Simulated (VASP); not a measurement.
# SnC2 (I4/mmm) in VASP: further runs, part 2 of 2

VASP 6.6.1.

## Step 3: Relaxation of cell and atoms, LDA (cell and atoms relaxed tightly for response)

Input file INCAR:

```
SYSTEM = SnC2
PREC = Accurate ; ENCUT = 600
EDIFF = 1E-6 ; ISMEAR = 0
SIGMA = 0.01 ; LREAL = .FALSE.
LASPH = .TRUE. ; NELM = 100
ALGO = Fast ; ISIF = 3
LWAVE = .FALSE. ; LCHARG = .FALSE.
GGA = CA ; IBRION = 2
NSW = 80 ; EDIFFG = -0.001
```

Input file KPOINTS:

```
Automatic mesh
0
G
  12 12 12
  0 0 0
```

Input file POSCAR:

```
SnC2
1.0
   -1.9707566055      1.9707566055      3.2330745128
    1.9707566055     -1.9707566055      3.2330745128
    1.9707566055      1.9707566055     -3.2330745128
Sn C
1 2
Direct
    0.0000000000      0.0000000000      0.0000000000
    0.5975338897      0.5975338897      0.0000000000
    0.4024661103      0.4024661103      0.0000000000
```

Potentials or basis: VASP PAW LDA potentials, release 64 (Sn_d, C).

Run with:

```console
cat potpaw_LDA.64/Sn_d/POTCAR potpaw_LDA.64/C/POTCAR > POTCAR
mpirun -np 1 vasp_std > vasp.out
```

OUTCAR:

```text
SYSTEM = SnC2
   PREC = Accurate
   ENCUT = 600
   EDIFF = 1E-6
   ISMEAR = 0
   LREAL = .FALSE.
   LASPH = .TRUE.
   NELM = 100
   ISIF = 3
   GGA = CA
   IBRION = 2
   NSW = 80
   EDIFFG = -0.001

 ion  position               nearest neighbor table
   1  0.000  0.000  0.000-   2 2.60   3 2.60   2 2.86   3 2.86   2 2.86   2 2.86   2 2.86   3 2.86
                             3 2.86   3 2.86
   2  0.598  0.598  0.000-   3 1.26   1 2.60   1 2.86   1 2.86   1 2.86   1 2.86
   3  0.402  0.402  0.000-   2 1.26   1 2.60   1 2.86   1 2.86   1 2.86   1 2.86

  LATTYP: Found a body centered tetragonal cell.
 ALAT       =     3.9415132110
 C/A-ratio  =     1.6405245091

  Lattice vectors:

 A1 = (  -1.9707566055,   1.9707566055,   3.2330745128)
 A2 = (   1.9707566055,  -1.9707566055,   3.2330745128)
 A3 = (   1.9707566055,   1.9707566055,  -3.2330745128)

Analysis of symmetry for initial positions (statically):
=====================================================================
 Subroutine PRICEL returns:
 Original cell was already a primitive cell.

 Routine SETGRP: Setting up the symmetry group for a
 body centered tetragonal supercell.

 Subroutine GETGRP returns: Found 16 space group operations
 (whereof 16 operations were pure point group operations)
 out of a pool of 16 trial point group operations.

The static configuration has the point symmetry D_4h.

Analysis of symmetry for dynamics (positions and initial velocities):
=====================================================================
 Subroutine PRICEL returns:
 Original cell was already a primitive cell.

 Routine SETGRP: Setting up the symmetry group for a
 body centered tetragonal supercell.

 Subroutine GETGRP returns: Found 16 space group operations
 (whereof 16 operations were pure point group operations)
 out of a pool of 16 trial point group operations.

The dynamic configuration has the point symmetry D_4h.

 Subroutine INISYM returns: Found 16 space group operations
 (whereof 16 operations are pure point group operations),
 and found     1 'primitive' translations

----------------------------------------------------------------------------------------

                                     Primitive cell

  volume of cell :      50.2275

  direct lattice vectors                    reciprocal lattice vectors
    -1.970756606  1.970756606  3.233074513     0.000000000  0.253709666  0.154651555
     1.970756606 -1.970756606  3.233074513     0.253709666  0.000000000  0.154651555
     1.970756606  1.970756606 -3.233074513     0.253709666  0.253709666  0.000000000

  length of vectors
     4.268551745  4.268551745  4.268551745     0.297129093  0.297129093  0.358799650

  position of ions in fractional coordinates (direct lattice)
     0.000000000  0.000000000  0.000000000
     0.597533890  0.597533890  0.000000000
     0.402466110  0.402466110  0.000000000

  ion indices of the primitive-cell ions
   primitive index   ion index
                 1           1
                 2           2
                 3           3

----------------------------------------------------------------------------------------

 KPOINTS: Automatic mesh

[... 76 lines left out ...]
   TEBEG  =    0.0;   TEEND  =   0.0 temperature during run
   PSTRESS=    0.0 pullay stress
   NELECT =      22.0000    total number of electrons
   NUPDOWN=      -1.0000    fix difference up-down
   EMIN   =  10.00;   EMAX   =-10.00  energy-range for DOS
   EFERMI =   0.00;   METHOD = LEGACY
   ISMEAR =     0;   SIGMA  =   0.01  broadening in eV -4-tet -1-fermi 0-gaus
   EFERMI_NEDOS =   21; number of points for ismear=-14 and -15
   IALGO  =     68    algorithm
   IMIX   =      4    mixing-type and parameters
     AMIX     =   0.40;   BMIX     =  1.00
     AMIX_MAG =   1.60;   BMIX_MAG =  1.00
  volume/ion in A,a.u.               =      16.74       112.98
  Fermi-wavevector in a.u.,A,eV,Ry     =   1.243279  2.349456 21.031096  1.545742
  Thomas-Fermi vector in A             =   2.377596
   LORBIT       =      0    0 simple, 1 ext, 2 COOP (PROOUT), +10 PAW based schemes
   GGA     = CA    functional components
   LHFCALC =     F    Hartree Fock is set to
   AEXX    =    0.0000 exact exchange contribution
   IVDW    =     0    specifies the selected vdW correction
   LEPSILON=     F    determine dielectric tensor
   LRPA    =     F    only Hartree local field effects (RPA)
 conjugate gradient relaxation of ions
 non-spin polarized calculation
 RMM-DIIS sequential band-by-band and
 Gauss-broadening in eV      SIGMA  =   0.01
  energy-cutoff  :      600.00
  volume of cell :       50.23
 maximum number of plane-waves:      1705
 NGX is ok and might be reduce to    36
   NGX = 17   NGY = 17   NGZ = 17

--------------------------------------- Ionic step        1  -------------------------------------------

 number of electron      22.0000005 magnetization

 Free energy of the ion-electron system (eV)
  ---------------------------------------------------
  ext. energy  EPLUGINS =         0.00000000
  ---------------------------------------------------
  free energy    TOTEN  =       -20.16718056 eV

  energy without entropy =      -20.16718056  energy(sigma->0) =      -20.16718056

------------------------ aborting loop because EDIFF is reached ----------------------------------------

  FORCE on cell =-STRESS in cart. coord.  units (eV):
  Direction    XX          YY          ZZ          XY          YZ          ZX
  --------------------------------------------------------------------------------------
  -------------------------------------------------------------------------------------
  Total        0.0074259      0.0074259      0.0949108      0.0000000      0.0000000      0.0000000
  in kB        0.2368746      0.2368746      3.0275041      0.0000000      0.0000000      0.0000000
  external PRESSURE =       1.1670844 kB  Pullay stress =       0.0000000 kB
[... 92 lines left out ...]
  FREE ENERGIE OF THE ION-ELECTRON SYSTEM (eV)
  ---------------------------------------------------
  free  energy   TOTEN  =       -20.1672296849 eV

  energy  without entropy=      -20.1672296849  energy(sigma->0) =      -20.16722968

[... ionic steps 4 to 21 ...]

--------------------------------------- Ionic step       22  -------------------------------------------

 number of electron      22.0000005 magnetization

------------------------ aborting loop because EDIFF is reached ----------------------------------------
[... 69 lines left out ...]
--------------------------------------- Ionic step       24  -------------------------------------------

 number of electron      22.0000005 magnetization

 Free energy of the ion-electron system (eV)
  ---------------------------------------------------
  ext. energy  EPLUGINS =         0.00000000
  ---------------------------------------------------
  free energy    TOTEN  =       -20.16723184 eV

  energy without entropy =      -20.16723184  energy(sigma->0) =      -20.16723184

 E-fermi :   5.8523     XC(G=0): -10.2491

 val. band max:        5.7254626211   @ k =  -0.1667   0.1667   0.1667
 cond. band min:       5.9508247529   @ k =   0.5000   0.5000   0.0000
 fundamental gap:      0.2253621318
 Fermi energy:         5.8522647964

 k-point     1 :       0.0000    0.0000    0.0000
  band No.  band energies     occupation
      1     -16.0490      2.00000
      2     -16.0195      2.00000
      3     -15.9724      2.00000
      4     -15.9724      2.00000
      5     -15.9596      2.00000
      6      -9.7729      2.00000
      7      -2.1902      2.00000
      8       0.8420      2.00000
      9       1.8343      2.00000
     10       1.8343      2.00000
     11       5.3012      2.00000
     12       7.8996      0.00000
     13       7.8996      0.00000
     14       8.2979      0.00000
[... 401 lines left out ...]
      2     -16.0247      2.00000
      3     -15.9770      2.00000
      4     -15.9647      2.00000
      5     -15.9467      2.00000
      6      -9.2125      2.00000
      7      -2.8941      2.00000
      8       0.1685      2.00000
      9       1.2812      2.00000
     10       2.0811      2.00000
     11       4.2123      2.00000
     12       7.0265      0.00000
     13       7.3749      0.00000
     14       8.2549      0.00000
     15       9.4294      0.00000

 [... further k-points ...]

------------------------ aborting loop because EDIFF is reached ----------------------------------------

  FORCE on cell =-STRESS in cart. coord.  units (eV):
  Direction    XX          YY          ZZ          XY          YZ          ZX
  --------------------------------------------------------------------------------------
  -------------------------------------------------------------------------------------
  Total       -0.0016644     -0.0016644     -0.0002289      0.0000000     -0.0000000      0.0000000
  in kB       -0.0530727     -0.0530727     -0.0073003      0.0000000     -0.0000000      0.0000000
  external PRESSURE =      -0.0378152 kB  Pullay stress =       0.0000000 kB
[... 18 lines left out ...]
  FREE ENERGIE OF THE ION-ELECTRON SYSTEM (eV)
  ---------------------------------------------------
  free  energy   TOTEN  =       -20.1672318362 eV

  energy  without entropy=      -20.1672318362  energy(sigma->0) =      -20.16723184

 reached required accuracy - stopping structural energy minimisation
```

OSZICAR:

```text
N       E                     dE             d eps       ncg     rms          rms(c)
DAV:   1     0.155660763534E+03    0.15566E+03   -0.12258E+04  4911   0.208E+03
DAV:   2    -0.709430553128E+01   -0.16276E+03   -0.15970E+03  5632   0.448E+02
DAV:   3    -0.227066322550E+02   -0.15612E+02   -0.15422E+02  6031   0.119E+02
[... 115 lines left out ...]
DAV:   1    -0.201672318383E+02    0.20674E-07   -0.28978E-07  2494   0.661E-03    0.502E-04
RMM:   2    -0.201672318367E+02    0.15589E-08   -0.57767E-08  1970   0.277E-03
  23 F= -.20167232E+02 E0= -.20167232E+02  d E =-.216967E-06
       N       E                     dE             d eps       ncg     rms          rms(c)
DAV:   1    -0.201672318368E+02    0.14543E-08   -0.79834E-08  2501   0.318E-03    0.184E-04
RMM:   2    -0.201672318362E+02    0.65756E-09   -0.12717E-09   280   0.847E-04
  24 F= -.20167232E+02 E0= -.20167232E+02  d E =-.216414E-06
```

It took 5.9 min on 1 thread of Intel Xeon 6975P-C (Granite Rapids), shared host; peak memory 0.3 GiB.

What came out:

- Free energy: -20.1672 eV
- Relaxed volume: 16.75 Å³/atom
- Relaxed cell: a = 4.269 Å, b = 4.269 Å, c = 4.269 Å, α = 125.00°, β = 125.00°, γ = 81.54°
- Space group after relaxing (to 0.05 Å): I4/mmm (No. 139)
- Energy gained by relaxing: 0.0 meV/atom
- Ionic steps: 24
- Pressure after relaxing: 0.0 GPa
- Band gap on the k mesh: 0.23 eV, indirect (least direct gap 1.01 eV)

Final structure:
```xyz
3
Lattice="-1.9711 1.9711 3.2330 1.9711 -1.9711 3.2330 1.9711 1.9711 -3.2330" Properties=species:S:1:pos:R:3 pbc="T T T"
Sn    0.0000    0.0000    0.0000
C     0.0000    0.0000    3.8643
C     0.0000    0.0000    2.6018
```

Caveat: spin-orbit coupling is left out, which moves the levels of the heavy elements.

## Step 4: Single point, LDA

Input file INCAR:

```
SYSTEM = SnC2
PREC     = Accurate       ! precision mode
ENCUT    = 520            ! plane-wave cutoff, eV
EDIFF    = 1E-7           ! SCF threshold, eV
ISMEAR   = 0              ! smearing method
SIGMA    = 0.1            ! smearing width, eV
LREAL    = .FALSE.        ! projectors in reciprocal space
LASPH    = .TRUE.         ! aspherical terms in the spheres
NELM     = 100            ! most SCF steps
ALGO     = Normal         ! electronic algorithm
ISIF     = 2              ! what is computed and relaxed
LWAVE    = .FALSE.        ! write WAVECAR
LCHARG   = .FALSE.        ! write CHGCAR
NBANDS   = 18             ! bands
```

Input file KPOINTS:

```
regular mesh
0
G
  8 8 8
  0 0 0
```

Input file POSCAR:

```
SnC2
1.0
   -1.9706657144      1.9706657144      3.2327617929
    1.9706657144     -1.9706657144      3.2327617929
    1.9706657144      1.9706657144     -3.2327617929
Sn C
1 2
Direct
    0.0000000000      0.0000000000      0.0000000000
    0.5975894921      0.5975894921      0.0000000000
    0.4024105079      0.4024105079      0.0000000000
```

Run with:

```console
cat potpaw_LDA.64/Sn_d/POTCAR potpaw_LDA.64/C/POTCAR > POTCAR
mpirun -np 1 vasp_std > vasp.out
```

Wall time 16 s (1 thread of Intel Xeon 6975P-C (Granite Rapids), shared host); peak memory 0.18 GiB.

The run converged. Its results:

- Free energy: -20.1643 eV
- Pressure: 0.2 GPa
- Largest force: 0.050 eV/Å
- Band gap on the k mesh: 0.26 eV, indirect (least direct gap 1.15 eV)

Forces in eV/Å, atoms in the order of the input:
```
Sn   0.000  0.000  0.000
C    0.000  0.000  0.050
C    0.000  0.000 -0.050
```

Stress tensor (GPa, compression positive):
```
0.08 0.00 0.00
0.00 0.08 0.00
0.00 0.00 0.30
```

Levels at points of the mesh, in eV from the valence-band top:
```
           k point  band 9  band 10  band 11  band 12  band 13  band 14
(0.00, 0.00, 0.00)   -3.86    -3.86    -0.38     2.21     2.21     2.61
(0.50, 0.00, 0.00)   -4.65    -3.67    -0.89     0.54     1.60     2.11
(0.50, 0.50, 0.00)   -6.13    -5.07    -1.23     0.26     3.90     4.08
(0.50, 0.50, 0.50)   -4.83    -4.83    -1.90     3.93     4.68     4.68
```

Caveat: spin-orbit coupling is left out, which moves the levels of the heavy elements.

## Step 5: The runs side by side

```tsv
task	cell	k mesh	cutoff (eV)	smearing	gap on the mesh (eV)	pressure (GPa)	largest force (eV/Å)
single point	cell and atoms relaxed tightly for response	12 × 12 × 12	520	gaussian 0.01 eV	0.23	0.2	0.09
relaxation of cell and atoms	relaxed from: cell and atoms relaxed tightly for response	12 × 12 × 12	600	gaussian 0.01 eV	0.23	0.0	-
single point	as given	8 × 8 × 8	520	gaussian 0.1 eV	0.26	0.2	0.05
```

Alike in all rows: level LDA; potentials or basis VASP PAW LDA potentials, release 64 (Sn_d, C); no spin polarisation.

Caveats: spin-orbit coupling is left out, which moves the levels of the heavy elements.

Absolute energies hang on the potentials; compare differences alone.
